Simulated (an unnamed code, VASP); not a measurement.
# Cross-check of Cu16Te (Cu(111)-(2x2)-Te, top site) between VASP and the unnamed code, part 3 of 3

One calculation is typed for both programs; each brings its own data sets. How far apart do they land? Of the first pair: The structure shown is the start of the unnamed-code relaxation below; VASP solves that cell, so the two are compared at the walk's first step.

VASP 6.6.1 and the unnamed code.

So far. Step 5 (unnamed code: relaxation, PBEsol): This is the run of step 2 again, met here at its other cell. Step 7 (Comparison): The forces differ by 9.2 meV/Å r.m.s., which is 7.6 % of the r.m.s. force of 0.120 eV/Å (both taken over all components). Where the cell holds vacuum, a pressure given here is an average over it and none of the material.

**8. VASP: single point, PBE**

Level of this step: PBE, no spin polarisation; plane waves and PAW (Cu, Te) (VASP).

With cell and atoms fixed, the geometry can't cause a difference; cores, projectors, grids and the points listed under the comparison can.

Input file INCAR:

```
SYSTEM = Cu16Te
PREC = Accurate
ENCUT = 520
EDIFF = 1E-06
NELM = 120
ISMEAR = -1
SIGMA = 0.05
LREAL = .FALSE.
ALGO = Normal
GGA = PE
NBANDS = 112
LASPH = .TRUE.
LORBIT = 11
LWAVE = .FALSE.
LCHARG = .FALSE.
ISIF = 2
LDIPOL = .TRUE.
IDIPOL = 3
DIPOL = 0.5 0.5 0.456
LVHAR = .TRUE.
GGA_COMPAT = .FALSE.
NELMDL = -8
KPAR = 4
```

Input file POSCAR:

```
Cu16Te
1.0
    5.1053109602      0.0000000000      0.0000000000
    2.5526554801      4.4213289857      0.0000000000
    0.0000000000      0.0000000000     26.0061739527
Cu Te
16 1
Direct
    0.0000000000      0.0000000000      0.3268454643
    0.0000000000      0.5000000000      0.3268454643
    0.5000000000      0.0000000000      0.3268454643
    0.5000000000      0.5000000000      0.3268454643
    0.1666666667      0.1666666667      0.4069892977
    0.1666666667      0.6666666667      0.4069892977
    0.6666666667      0.1666666667      0.4069892977
    0.6666666667      0.6666666667      0.4069892977
    0.3333333333      0.3333333333      0.4872848241
    0.3419338251      0.8290330874      0.4840995919
    0.8290330874      0.3419338251      0.4840995919
    0.8290330874      0.8290330874      0.4840995919
    0.0000000000      0.0000000000      0.5543432080
    0.9983493596      0.5008253202      0.5670548095
    0.5008253202      0.9983493596      0.5670548095
    0.5008253202      0.5008253202      0.5670548095
    0.0000000000      0.0000000000      0.6443018796
```

Input file KPOINTS:

```
Automatic mesh
0
Gamma
12 12 1
0 0 0
```

PAW data sets: Cu and Te (PBE family, release 64).

Started as:

```sh
> mpirun -np 4 vasp_std
```

Numbers of over 12 decimals in the logs are rounded to 6 here.

The log of the run:

```text
[banner, memory and clock lines left out]
running    4 mpi-ranks, on    1 nodes
[...]
[... a notice as in an earlier step ...]

 LDA part: xc-table for (Slater+PW92), standard interpolation
 POSCAR, INCAR and KPOINTS ok, starting setup
[...]
entering main loop
       N       E                     dE             d eps       ncg     rms          rms(c)
DAV:   1     0.170570563157E+04    0.17057E+04   -0.76272E+04  4256   0.196E+03
DAV:   2     0.160155318963E+03   -0.15456E+04   -0.14911E+04  4256   0.434E+02
DAV:   3    -0.590619504480E+02   -0.21922E+03   -0.20517E+03  4512   0.214E+02
DAV:   4    -0.726557408155E+02   -0.13594E+02   -0.13198E+02  5128   0.675E+01
[...]
DAV:  34    -0.596140168582E+02   -0.26406E-05   -0.22363E-07  2992   0.356E-03    0.144E-03
DAV:  35    -0.596140193463E+02   -0.24881E-05   -0.17085E-07  2808   0.445E-03    0.475E-04
DAV:  36    -0.596140201873E+02   -0.84101E-06   -0.11260E-07  2776   0.181E-03
   1 F= -.59614020E+02 E0= -.59584678E+02  d E =-.586848E-01
```

Parts of OUTCAR (step 8):

```text
  Total       -0.2668264     -0.2668264      6.4595065     -0.0000000     -0.0000000     -0.0000000
  in kB       -0.7282624     -0.7282624     17.6302482     -0.0000000     -0.0000000     -0.0000000
  external PRESSURE =       5.3912412 kB  Pullay stress =       0.0000000 kB

 POSITION                                       TOTAL-FORCE (eV/Angst)
 -----------------------------------------------------------------------------------
      0.00000      0.00000      8.50000        -0.000000      0.000000     -0.046304
      1.27633      2.21066      8.50000        -0.026049      0.015039      0.000883
      2.55266      0.00000      8.50000         0.000000     -0.030079      0.000883
      3.82898      2.21066      8.50000         0.026049      0.015039      0.000883
      1.27633      0.73689     10.58423         0.069948      0.040384     -0.241120
      2.55266      2.94755     10.58423        -0.000000     -0.080769     -0.241120
      3.82898      0.73689     10.58423        -0.069948      0.040384     -0.241120
      5.10531      2.94755     10.58423        -0.000000     -0.000000     -0.603054
      2.55266      1.47378     12.67241        -0.000000      0.000000      0.028410
      3.86191      3.66543     12.58958         0.002981     -0.001721      0.019078
      5.10531      1.51180     12.58958        -0.000000      0.003443      0.019078
      6.34871      3.66543     12.58958        -0.002981     -0.001721      0.019078
      0.00000      0.00000     14.41635        -0.000000      0.000000      0.052771
      6.37532      2.21431     14.74693         0.003156     -0.001822      0.245744
[...]
-----------------------------------------------------------------------------------
    total drift:                                0.000016      0.000009     -0.014225

  FREE ENERGIE OF THE ION-ELECTRON SYSTEM (eV)
  ---------------------------------------------------
  free  energy   TOTEN  =       -59.6140201873 eV

  energy  without entropy=      -59.5553354047  energy(sigma->0) =      -59.58467780

[... 1 part as in an earlier step ...]

[... 2 further parts left out ...]
[key lines of the parts left out:]
E-fermi :  -0.1977
```

**9. The unnamed code: single point, PBE**

The same cell, functional, mesh and smearing now go to the unnamed code, which takes its cutoff from its data sets.

The cell is taken from a series of runs on this material, whose earlier steps may have relaxed, scaled, displaced or heated it; both programs get it as it stands.

Input file input.yaml:

```yaml
crystal:
  lattice:
    - [5.1053109602, 0.0, 0.0]
    - [2.5526554801, 4.4213289857, 0.0]
    - [0.0, 0.0, 26.0061739527]
  atoms:
    - { symbol: Cu, position: [0.0, 0.0, 0.3268454643] }
    - { symbol: Cu, position: [0.0, 0.5, 0.3268454643] }
    - { symbol: Cu, position: [0.5, 0.0, 0.3268454643] }
    - { symbol: Cu, position: [0.5, 0.5, 0.3268454643] }
    - { symbol: Cu, position: [0.1666666667, 0.1666666667, 0.4069892977] }
    - { symbol: Cu, position: [0.1666666667, 0.6666666667, 0.4069892977] }
    - { symbol: Cu, position: [0.6666666667, 0.1666666667, 0.4069892977] }
    - { symbol: Cu, position: [0.6666666667, 0.6666666667, 0.4069892977] }
    - { symbol: Cu, position: [0.3333333333, 0.3333333333, 0.4872848241] }
    - { symbol: Cu, position: [0.3419338251, 0.8290330874, 0.4840995919] }
    - { symbol: Cu, position: [0.8290330874, 0.3419338251, 0.4840995919] }
    - { symbol: Cu, position: [0.8290330874, 0.8290330874, 0.4840995919] }
    - { symbol: Cu, position: [0.0, 0.0, 0.554343208] }
    - { symbol: Cu, position: [-0.0016506404, 0.5008253202, 0.5670548095] }
    - { symbol: Cu, position: [0.5008253202, -0.0016506404, 0.5670548095] }
    - { symbol: Cu, position: [0.5008253202, 0.5008253202, 0.5670548095] }
    - { symbol: Te, position: [0.0, 0.0, 0.6443018796] }
kpoints:
  mp_grid: { grid: [12, 12, 1] }
hamiltonian:
  xc: pbe
scf:
  occupations: { method: fermi_dirac, width: 0.05 }
  convergence: { dr2_threshold: 1.0e-09 }
  n_extra_bands: 33
efield:
  axis: 3
  dipole_correction: true
  ramp_position: 0.97
  ramp_width: 0.06
output:
  band_densities: [{ e_range: [-1.0, 0] }, { e_range: [0, 1.0] }]
  write_potential: true
  write_density: true
  volumetric_format: npy
```

Started as:

```sh
> dft run input.yaml --threads 4 --pin off --max-ram 12288MiB --backend cpu --events-out ev --progress --plain --runs-dir out
```

The log of the run:

```text
[...]
Crystal: 17 atoms, lattice volume = 587.018 Å³
Basis set: ecut = 420 eV, 11553 PW (Γ)
Bands: 193, of which v1, the nominal top of the filled ones, is band 160 counted from 1 (159 counted from 0)
Symmetry: 6 space group operations
[...]
k-points: 19 of 144 (time reversal used)
[...]
k-point 2: bands = [... 156 lower, 1.9915, 2.5273, 2.7532, 2.8663, 2.8943, 3.3890, 3.6689, 4.0041, ... 29 higher]
  k-point 18: bands = [... 156 lower, 1.7479, 1.7810, 1.7971, 2.8093, 2.8204, 3.3393, 4.8146, 4.8287, ... 29 higher]
--- Band densities, each state counted as filled ---
  window                                       electrons  max residual (eV)  cut levels
  e_range: [-1, 0]                              7.041667             3.7e-6           0
  e_range: [0, 1]                               4.847222             5.0e-5           0
[key lines of the parts left out:]
Dipole field:    D = -0.001595 V/Å  (p = -0.005175 e·Å, saw-weighted, corrected)
Work function:   Φ+ = 4.8254 eV   Φ− = 4.7839 eV
```

Wall time 2.4 min (4 threads of Arm Neoverse V1, shared host); peak memory 3.7 GiB.

**10. Side by side**

What differs besides the data sets and the points named for the pairs above, as far as they apply: the data sets hold 320 valence electrons in the unnamed code (on its default PAW (the set named soft_2) files) and 182 in VASP. Total energies have different zeros and are not compared.

Both answers:

```tsv
quantity	unnamed code	VASP	difference
work function, lower of the two faces (eV)	4.78	4.76	+0.03
work function, higher of the two faces (eV)	4.83	4.84	-0.01
```

Where the cell holds vacuum, a pressure given here is an average over it and none of the material.

**11. What came out**

```json
{
  "r.m.s. force difference (single point, PBEsol, start cell, pair 1)": "2.5 % of the r.m.s. force",
  "r.m.s. force difference (single point, PBEsol, relaxed atoms in a fixed cell, pair 2)": "9.2 meV/Å",
  "difference in work function, lower of the two faces (single point, PBE)": "0.026 eV"
}
```

The r.m.s. force difference is 2.5 % of the r.m.s. force (single point, PBEsol, start cell, pair 1), within the 3 % picked in this series as the mark of a large difference. The data sets hold unlike numbers of valence electrons (320 in the unnamed code and 182 in VASP), so part of the differences may come from the potentials. Such differences can come from data sets, numerical settings and the points named under the comparisons, not from the functional's error against experiment.

[Lines on the potential files, build, host, timing and source positions are cut from VASP's logs without a mark.]

[Logs are printed without paths, hosts, clocks, repeated set-up lines and the standing remarks that a program may print on its own settings, such as how far it seeks lower states.]

[Hosts, paths, dates, database ids (printed as entryN), source tags and the programs' standing remarks are cut or masked in the printed files.]

[VASP runs that did not converge can be left out without a line of their own.]
